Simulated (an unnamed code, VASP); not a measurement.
## Sn7H9 (Sn wire along [111], 14 atoms a period, H-terminated): VASP beside the unnamed code

Wanted: the spread between two codes on one cell, functional and k mesh. Of the first pair: The structure shown is the start of the unnamed-code relaxation below; VASP solves that cell, so the two are compared at the walk's first step.

Main program and level: unnamed code; plane waves, with VASP 6.6.1 beside it; PBE.

## 1. Starting point

The cell holds 32 atoms: 14 Sn and 18 H. Its edges and angles: a = 14.360 Å, b = 15.530 Å, c = 11.166 Å, α = 90.0°, β = 90.0°, γ = 90.0°. Vacuum lies along a and b. The structure's axis is c.

## 2. The unnamed code: relaxation, PBE

The unnamed code runs on its PAW soft_1 files.

The two programs are compared at the cell with which this relaxation starts, whose forces are those of its first step.

Input file input.yaml:

```yaml
crystal:
  lattice:
    - [14.36, 0.0, 0.0]
    - [0.0, 15.53, 0.0]
    - [0.0, 0.0, 11.1663329331]
  atoms:
    - { symbol: Sn, position: [0.5, 0.49997634, 0.000986434] }
    - { symbol: Sn, position: [0.5, 0.499993648, 0.249013566] }
    - { symbol: H, position: [0.240545431, 0.464776547, 0.284621088] }
    - { symbol: H, position: [0.337323671, 0.309815411, 0.284598876] }
    - { symbol: H, position: [0.403231906, 0.725359358, 0.28457802] }
    - { symbol: H, position: [0.596768094, 0.725359358, 0.28457802] }
    - { symbol: H, position: [0.662676329, 0.309815411, 0.284598876] }
    - { symbol: H, position: [0.759454569, 0.464776547, 0.284621088] }
    - { symbol: Sn, position: [0.340150413, 0.41464182, 0.335972675] }
    - { symbol: Sn, position: [0.5, 0.67068565, 0.335948238] }
    - { symbol: Sn, position: [0.659849587, 0.41464182, 0.335972675] }
    - { symbol: Sn, position: [0.340064096, 0.414582017, 0.58205802] }
    - { symbol: Sn, position: [0.5, 0.670823189, 0.582032787] }
    - { symbol: Sn, position: [0.659935904, 0.414582017, 0.58205802] }
    - { symbol: H, position: [0.241178924, 0.638136185, 0.617570585] }
    - { symbol: H, position: [0.5, 0.223590996, 0.617569378] }
    - { symbol: H, position: [0.758821076, 0.638136185, 0.617570585] }
    - { symbol: H, position: [0.241178924, 0.361833803, 0.632429415] }
    - { symbol: H, position: [0.5, 0.776378991, 0.632430622] }
    - { symbol: H, position: [0.758821076, 0.361833803, 0.632429415] }
    - { symbol: Sn, position: [0.340064096, 0.585387971, 0.66794198] }
    - { symbol: Sn, position: [0.5, 0.329146799, 0.667967213] }
    - { symbol: Sn, position: [0.659935904, 0.585387971, 0.66794198] }
    - { symbol: Sn, position: [0.340150413, 0.585328168, 0.914027325] }
    - { symbol: Sn, position: [0.5, 0.329284337, 0.914051762] }
    - { symbol: Sn, position: [0.659849587, 0.585328168, 0.914027325] }
    - { symbol: H, position: [0.240545431, 0.53519344, 0.965378912] }
    - { symbol: H, position: [0.337323671, 0.690154577, 0.965401124] }
    - { symbol: H, position: [0.403231906, 0.274610629, 0.96542198] }
    - { symbol: H, position: [0.596768094, 0.274610629, 0.96542198] }
    - { symbol: H, position: [0.662676329, 0.690154577, 0.965401124] }
    - { symbol: H, position: [0.759454569, 0.53519344, 0.965378912] }
kpoints:
  mp_grid: { grid: [1, 1, 6] }
  band_path: { path: ["Γ", Z], npoints: 90 }
scf:
  occupations: { method: fermi_dirac, width: 0.05 }
hamiltonian:
  xc: pbe
  pseudopotentials: { kind: paw, paw: { folder: soft_1 } }
relax:
  max_steps: 40
  f_tol: 0.02
output:
  stress: true
```

Run with:

```console
$ dft run input.yaml --threads 4 --pin off --max-ram 16384MiB --backend cpu --events-out ev --progress --plain --runs-dir out
```

Numbers of over 12 decimals in the logs are rounded to 6 here.

Log:

```text
Warning: output.stress: scf.convergence.dr2_threshold = 1e-7 eV (the SCF's general default) is looser than the 3.2e-9 eV advised for a printed stress (1e-10 eV for each atom of the cell: 32). What an SCF threshold leaves in a stress goes as its square root, and in the free energy as the threshold itself, and one threshold admits the most on a small cell: [figures from the program's tests cut] Every solve of this run  [...]
Engine: dft, aarch64-unknown-linux-gnu
Pseudopotentials: kind: paw
Pseudopotential: Sn, paw, valence charge 14, recommended cutoff 420 eV (normal), soft_1/Sn.paw
Pseudopotential: H, paw, valence charge 1, recommended cutoff 420 eV (normal), soft_1/H.paw
Functional definition: PBE
  parameter kappa = 0.804
  parameter beta = 0.066725
  exchange = pbe_x(kappa = kappa, mu = beta*pi^2/3)
  correlation = pbe_c(beta = beta)
Crystal: 32 atoms, lattice volume = 2490.213 Å³
Basis set: ecut = 420 eV, 48653 PW (Γ), exchange–correlation on 192×216×150 points (8 copies of the dense FFT grid, shifted against one another)
Bands: 139, of which v1, the nominal top of the filled ones, is band 107 counted from 1 (106 counted from 0)
Symmetry: 4 space group operations
Space group: P2/m (ITA 10), of the structure as read, at distance tolerance 1.4e-4 Å
k-points: 4 of 6
Non-local potential: Sn, projectors of the file, l = 0: 2, l = 1: 2, l = 2: 2, l = 3: 1
Non-local potential: H, projectors of the file, l = 0: 2, l = 1: 1
PAW form: soft (Blöchl's): semilocal exchange-correlation on the pseudo side does not see the compensation charge
PAW one-centre angular grid: Sn, 590 points (default); XC on 64 Gauss nodes
PAW one-centre angular grid: H, 110 points (default); XC on 64 Gauss nodes
Initial density: superposition of atomic densities (neutral atoms: chi_scale 0, normalization atom)
Initial wavefunctions: pseudopotential atomic-orbital guess
Functional: x = pbe(κ = 0.804, μ = 0.219515), c = pbe(β = 0.066725)
SCF iter   1: F=—  HF=-84623.093402 eV  |F-HF|=—  |Δ(HF+E_count)|=         —  Δρ=2.59e-2  dr2=1.67e1  ethr=3.10e-3  ⟨swp⟩=8.0  Hψ=2526  notcnv=0  defer=10
preconditioner: auto → Resta (q_TF=auto, 1.812 Å⁻¹)  ε∞=1.6  [insulator: Δε(μ)=2.470 eV  Ē_g=8.458 eV  σ=0.050 eV  W_gap=1.00  n_scr=254 (ndim 8)  ℏωp=6.4 eV  f_vac=0.649  D(μ)=0.00/eV (n_scr^D=0)  ε∞_Penn≈1.6  vacuum switching on, ρ_ref=5.2e-3 e/Å³]
SCF iter   2: F=—  HF=-84618.752313 eV  |F-HF|=—  |Δ(HF+E_count)|=    4.34e0  Δρ=9.21e-3  dr2=2.80e0  ethr=3.10e-3  ⟨swp⟩=4.0  Hψ=820  notcnv=0  defer=103
SCF iter   3: F=—  HF=-84618.128566 eV  |F-HF|=—  |Δ(HF+E_count)|=   6.24e-1  Δρ=3.05e-3  dr2=5.91e-1  ethr=1.31e-3  ⟨swp⟩=4.0  Hψ=722  notcnv=0  defer=103
SCF iter   4: F=—  HF=-84618.010821 eV  |F-HF|=—  |Δ(HF+E_count)|=   1.18e-1  Δρ=8.69e-4  dr2=1.69e-2  ethr=2.76e-4  ⟨swp⟩=3.5  Hψ=713  notcnv=0  defer=103
SCF iter   5: F=—  HF=-84618.017348 eV  |F-HF|=—  |Δ(HF+E_count)|=   6.53e-3  Δρ=2.85e-4  dr2=1.85e-3  ethr=7.89e-6  ⟨swp⟩=2.2  Hψ=726  notcnv=0  defer=103
SCF iter   6: F=—  HF=-84618.018452 eV  |F-HF|=—  |Δ(HF+E_count)|=   1.10e-3  Δρ=9.76e-5  dr2=7.32e-4  ethr=8.66e-7  ⟨swp⟩=2.0  Hψ=959  notcnv=0  defer=103
SCF iter   7: F=—  HF=-84618.018426 eV  |F-HF|=—  |Δ(HF+E_count)|=   2.59e-5  Δρ=2.56e-5  dr2=4.40e-5  ethr=3.42e-7  ⟨swp⟩=2.0  Hψ=881  notcnv=0  defer=103
SCF iter   8: F=-84618.018434 eV  HF=-84618.018430 eV  |F-HF|=3.13e-6  |Δ(HF+E_count)|=   4.19e-6  Δρ=8.77e-6  dr2=1.97e-6  ethr=4.67e-9  ⟨swp⟩=5.0  Hψ=1705  notcnv=0
SCF 1 converged in 8 iterations: F = -84618.018434 eV  dr2 = 1.97e-6
  greatest PAW one-centre occupation: 0.990 electrons in one spin orbital (limit 2), on the Sn atom at site 24 (counted from 0), in its partial waves of l = 2
relax step   1: F+E_penalty+E_count = -84618.01843353 eV  Δ(F+E_penalty+E_count) = +0.000e0 eV  max|allowed force component| = 3.821e-1 eV/Å  Δτ_max = 0.0000 Å  (8 SCF iters, dr2 threshold 1.00e-5 eV, accepted)
Initial density: handed on by an earlier stage of this run
Initial wavefunctions: those handed on with the density
[...]
atom  28  H      0.00032128    -0.00004116    -0.00000230
  atom  29  H     -0.00009037     0.00027967     0.00000885
  atom  30  H      0.00009037     0.00027967     0.00000885
  atom  31  H     -0.00032128    -0.00004116    -0.00000230
  atom  32  H     -0.00014582    -0.00025666     0.00002046
  max |Σ_I F_I| component: 9.49e-20 eV/Å
--- Stress (GPa, compression-positive) ---
        0.001792       0.000000       0.000000
        0.000000      -0.000901      -0.000018
        0.000000      -0.000018       0.177802
  P = ⅓ Tr σ = 0.0596 GPa (0.596 kbar)
--- Band table (eV) ---
  k-point 0: bands = [... 103 lower, -3.7630, -3.5901, -3.5893, -2.9053, -0.4610, 0.0635, 0.0722, 0.1488, ... 28 higher]
  k-point 1: bands = [... 103 lower, -3.7624, -3.5134, -3.5129, -2.9897, -0.4597, -0.0874, -0.0824, 0.1312, ... 28 higher]
  k-point 2: bands = [... 103 lower, -3.7532, -3.4289, -3.4285, -3.2313, -0.4290, -0.1834, -0.1788, -0.0370, ... 28 higher]
  k-point 3: bands = [... 103 lower, -3.6708, -3.5322, -3.3987, -3.3983, -0.3722, -0.2076, -0.2031, -0.1854, ... 28 higher]
--- Relaxed structure (5 steps of the walk, 4 accepted, 0 SCFs on fresh bases) ---
  F+E_penalty+E_count = -84618.15492211 eV   max|allowed force component| = 3.332e-3 eV/Å
  atoms:
    - { symbol: Sn, position: [0.5, 0.499970, -0.00136191] }
    - { symbol: Sn, position: [0.5, 0.500000, 0.251362] }
    - { symbol: H, position: [0.240381, 0.464849, 0.275769] }
    - { symbol: H, position: [0.337333, 0.309643, 0.275742] }
    - { symbol: H, position: [0.403076, 0.725457, 0.275704] }
    - { symbol: H, position: [0.596924, 0.725457, 0.275704] }
    - { symbol: H, position: [0.662667, 0.309643, 0.275742] }
    - { symbol: H, position: [0.759619, 0.464849, 0.275769] }
    - { symbol: Sn, position: [0.338326, 0.413664, 0.331547] }
    - { symbol: Sn, position: [0.5, 0.672647, 0.331511] }
    - { symbol: Sn, position: [0.661674, 0.413664, 0.331547] }
    - { symbol: Sn, position: [0.338574, 0.413788, 0.583928] }
    - { symbol: Sn, position: [0.5, 0.672404, 0.583893] }
    - { symbol: Sn, position: [0.661426, 0.413788, 0.583928] }
    - { symbol: H, position: [0.240877, 0.638282, 0.609495] }
    - { symbol: H, position: [0.5, 0.223289, 0.609496] }
    - { symbol: H, position: [0.759123, 0.638282, 0.609495] }
    - { symbol: H, position: [0.240877, 0.361688, 0.640505] }
    - { symbol: H, position: [0.5, 0.776681, 0.640504] }
    - { symbol: H, position: [0.759123, 0.361688, 0.640505] }
    - { symbol: Sn, position: [0.338574, 0.586182, 0.666072] }
    - { symbol: Sn, position: [0.5, 0.327565, 0.666107] }
    - { symbol: Sn, position: [0.661426, 0.586182, 0.666072] }
    - { symbol: Sn, position: [0.338326, 0.586306, 0.918453] }
    - { symbol: Sn, position: [0.5, 0.327323, 0.918489] }
    - { symbol: Sn, position: [0.661674, 0.586306, 0.918453] }
    - { symbol: H, position: [0.240381, 0.535121, 0.974231] }
    - { symbol: H, position: [0.337333, 0.690327, 0.974258] }
    - { symbol: H, position: [0.403076, 0.274513, 0.974296] }
    - { symbol: H, position: [0.596924, 0.274513, 0.974296] }
    - { symbol: H, position: [0.662667, 0.690327, 0.974258] }
    - { symbol: H, position: [0.759619, 0.535121, 0.974231] }
```

Wall time 6.1 min (4 threads of Arm Neoverse V2, shared host); peak memory 10 GiB.

Reading the cycles: dr2 is the Hartree energy of the density residual (eV), the measure of convergence; HF is the Harris–Foulkes estimate of the energy, which meets the free energy F at convergence.

## 3. VASP: single point, PBE, start cell, pair 1

The same cell, functional, mesh and smearing now go to VASP, with its own data sets.

Lines of VASP's logs that name or quote its potential files are left out.

Input file INCAR:

```
SYSTEM = Sn7H9
PREC = Accurate
ENCUT = 400
EDIFF = 1E-06
NELM = 120
ISMEAR = -1
SIGMA = 0.05
LREAL = Auto
ALGO = Normal
GGA = PE
NBANDS = 132
LORBIT = 11
LWAVE = .FALSE.
LCHARG = .FALSE.
ISIF = 2
LASPH = .TRUE.
GGA_COMPAT = .FALSE.
EFERMI = MIDGAP
KPAR = 4
```

Input file POSCAR:

```
Sn7H9
1.0
   14.3600000000      0.0000000000      0.0000000000
    0.0000000000     15.5300000000      0.0000000000
    0.0000000000      0.0000000000     11.1663329331
Sn H
14 18
Direct
    0.5000000000      0.4999763683      0.0009864474
    0.5000000000      0.4999936252      0.2490135317
    0.3401504178      0.4146418222      0.3359726948
    0.5000000000      0.6706856406      0.3359482463
    0.6598495822      0.4146418222      0.3359726948
    0.3400640669      0.4145820347      0.5820580046
    0.5000000000      0.6708231809      0.5820327950
    0.6599359331      0.4145820347      0.5820580046
    0.3400640669      0.5853879587      0.6679419744
    0.5000000000      0.3291468126      0.6679671841
    0.6599359331      0.5853879587      0.6679419744
    0.3401504178      0.5853281712      0.9140272843
    0.5000000000      0.3292843528      0.9140517328
    0.6598495822      0.5853281712      0.9140272843
    0.2405454039      0.4647765614      0.2846211004
    0.3373236769      0.3098153896      0.2845988907
    0.4032318942      0.7253593690      0.2845780245
    0.5967681058      0.7253593690      0.2845780245
    0.6626763231      0.3098153896      0.2845988907
    0.7594545961      0.4647765614      0.2846211004
    0.2411788997      0.6381361880      0.6175706033
    0.5000000000      0.2235909852      0.6175693496
    0.7588211003      0.6381361880      0.6175706033
    0.2411788997      0.3618338055      0.6324293758
    0.5000000000      0.7763790084      0.6324306295
    0.7588211003      0.3618338055      0.6324293758
    0.2405454039      0.5351934320      0.9653788787
    0.3373236769      0.6901546039      0.9654010883
    0.4032318942      0.2746106245      0.9654219546
    0.5967681058      0.2746106245      0.9654219546
    0.6626763231      0.6901546039      0.9654010883
    0.7594545961      0.5351934320      0.9653788787
```

Input file KPOINTS:

```
Automatic mesh
0
Gamma
1 1 6
0 0 0
```

The projector-augmented-wave data sets are Sn_d and H (PBE family, release 64).

Run with:

```console
$ mpirun -np 4 vasp_std
```

Log:

```text
[banner, memory and clock lines left out]
running    4 mpi-ranks, on    1 nodes
[...]
LDA part: xc-table for (Slater+PW92), standard interpolation
 POSCAR, INCAR and KPOINTS ok, starting setup
[...]
entering main loop
       N       E                     dE             d eps       ncg     rms          rms(c)
DAV:   1     0.150680638461E+04    0.15068E+04   -0.86275E+04  1376   0.111E+03
DAV:   2     0.366949340886E+02   -0.14701E+04   -0.14507E+04  1224   0.302E+02
DAV:   3    -0.106538533688E+03   -0.14323E+03   -0.14270E+03  1208   0.125E+02
DAV:   4    -0.112233385996E+03   -0.56949E+01   -0.56839E+01  1256   0.283E+01
[...]
DAV:  22    -0.107032001887E+03   -0.10142E-04   -0.77679E-07   836   0.211E-03    0.395E-04
DAV:  23    -0.107032003953E+03   -0.20658E-05   -0.13146E-07   792   0.136E-03    0.277E-04
DAV:  24    -0.107032004834E+03   -0.88091E-06   -0.98270E-08   732   0.127E-03
   1 F= -.10703200E+03 E0= -.10703200E+03  d E =-.168830E-10
```

OUTCAR, selected parts (step 3):

```text
  Total       -0.2436716     -0.2972225     11.0254694      0.0000000     -0.0008737      0.0000000
  in kB       -0.1567758     -0.1912299      7.0936736      0.0000000     -0.0005621      0.0000000
  external PRESSURE =       2.2485560 kB  Pullay stress =       0.0000000 kB

 POSITION                                       TOTAL-FORCE (eV/Angst)
 -----------------------------------------------------------------------------------
      7.18000      7.76463      0.01102         0.000000     -0.000012     -0.320327
      7.18000      7.76490      2.78057         0.000000      0.000012      0.320327
      4.88456      6.43939      3.75158        -0.013576     -0.007410     -0.391846
      7.18000     10.41575      3.75131         0.000000      0.014928     -0.391927
      9.47544      6.43939      3.75158         0.013576     -0.007410     -0.391846
      4.88332      6.43846      6.49945        -0.000712      0.000517      0.383725
      7.18000     10.41788      6.49917         0.000000     -0.000224      0.383675
      9.47668      6.43846      6.49945         0.000712      0.000517      0.383725
      4.88332      9.09107      7.45846        -0.000712     -0.000517     -0.383725
      7.18000      5.11165      7.45874         0.000000      0.000224     -0.383675
      9.47668      9.09107      7.45846         0.000712     -0.000517     -0.383725
      4.88456      9.09015     10.20633        -0.013576      0.007410      0.391846
      7.18000      5.11379     10.20661         0.000000     -0.014928      0.391927
      9.47544      9.09015     10.20633         0.013576      0.007410      0.391846
[...]
-----------------------------------------------------------------------------------
    total drift:                                0.000000     -0.000007      0.000002

  FREE ENERGIE OF THE ION-ELECTRON SYSTEM (eV)
  ---------------------------------------------------
  free  energy   TOTEN  =      -107.0320048337 eV

  energy  without entropy=     -107.0320048337  energy(sigma->0) =     -107.03200483

[... 3 further parts left out ...]
[key lines of the parts left out:]
E-fermi :  -2.1382
```

## 4. Differences

Known differences besides the potentials themselves: the cutoff is 420 eV in the unnamed code and 400 eV in VASP (PREC = Accurate, projectors in real space). Total energies have different zeros and are not compared.

Forces on 7 of the 32 atoms, those with the largest forces and the largest differences (eV/Å; atoms numbered as in POSCAR):

| atom | unnamed code x, y, z | VASP x, y, z |
| --- | --- | --- |
| Sn3 | 0.001, 0.000, -0.382 | -0.014, -0.007, -0.392 |
| Sn4 | 0.000, -0.001, -0.382 | 0.000, 0.015, -0.392 |
| Sn5 | -0.001, 0.000, -0.382 | 0.014, -0.007, -0.392 |
| Sn8 | -0.010, 0.006, 0.380 | 0.001, 0.001, 0.384 |
| Sn12 | 0.001, 0.000, 0.382 | -0.014, 0.007, 0.392 |
| Sn13 | 0.000, 0.001, 0.382 | 0.000, -0.015, 0.392 |
| Sn14 | -0.001, 0.000, 0.382 | 0.014, 0.007, 0.392 |

The forces differ by 8.6 meV/Å r.m.s., which is 5.9 % of the r.m.s. force of 0.147 eV/Å (both taken over all components).

## 5. The unnamed code: relaxation, PBE

This run makes the geometry at which the two programs are then compared.

The structure compared here is the end of the unnamed-code relaxation.

This is the run of step 2 again, met here at its other cell.

(Continued in part 2 of 2.)

[Lines on the potential files, build, host, timing and source positions are cut from VASP's logs without a mark.]

[Logs are printed without paths, hosts, clocks, repeated set-up lines and the standing remarks that a program may print on its own settings, such as how far it seeks lower states.]

[Hosts, paths, dates, database ids (printed as entryN), source tags and the programs' standing remarks are cut or masked in the printed files.]

[VASP runs that did not converge can be left out without a line of their own.]
